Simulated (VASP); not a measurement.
Calculation: PBE GGA, VASP's PBE PAW potentials (set 64) (plane waves; VASP).

The input files of a VASP run:

**POSCAR**
```
LiI
6.020
  0.0000000000   0.5000000000   0.5000000000
  0.5000000000   0.0000000000   0.5000000000
  0.5000000000   0.5000000000   0.0000000000
Li I
1 1
Cartesian
  0.0000000000   0.0000000000   0.0000000000
  0.5000000000   0.5000000000   0.5000000000
```

**INCAR**
```
SYSTEM=LiI
PREC=Accurate; ENCUT=520; LREAL=.FALSE.
LASPH=.TRUE.
EDIFF=1E-7; NELM=100; ALGO=Normal
LMAXMIX=4
ISMEAR=-5
GGA=PE
ISIF=2
LWAVE=.FALSE.; LCHARG=.TRUE.; LORBIT=11
NEDOS=601
```

**KPOINTS**
```
Automatic mesh
0
Gamma
9 9 9
0 0 0
```

POTCAR, in this order: Li_sv I (PBE.64 set). Program: vasp_std.

Q: What does the run give for the energy per atom (σ→0)?

A: 
The energy per atom (σ→0) comes out as -281.3 kJ/mol-atom.

### OSZICAR
```
...
DAV:   7    -0.583005223184E+01   -0.51374E-02   -0.32528E-02   803   0.116E+00    0.323E-01
DAV:   8    -0.583081755922E+01   -0.76533E-03   -0.38982E-03   694   0.465E-01    0.645E-02
DAV:   9    -0.583082886511E+01   -0.11306E-04   -0.98485E-05   842   0.919E-02    0.555E-02
DAV:  10    -0.583082571705E+01    0.31481E-05   -0.26685E-05   749   0.378E-02    0.370E-02
DAV:  11    -0.583083943170E+01   -0.13715E-04   -0.27413E-05   682   0.415E-02    0.122E-02
DAV:  12    -0.583084308553E+01   -0.36538E-05   -0.56653E-07   917   0.736E-03    0.846E-04
DAV:  13    -0.583084298564E+01    0.99886E-07   -0.17839E-07   690   0.356E-03
   1 F= -.58308430E+01 E0= -.58308430E+01  d E =0.000000E+00
```

The compound is LiI in the rock salt structure. The cell was not relaxed at this level.
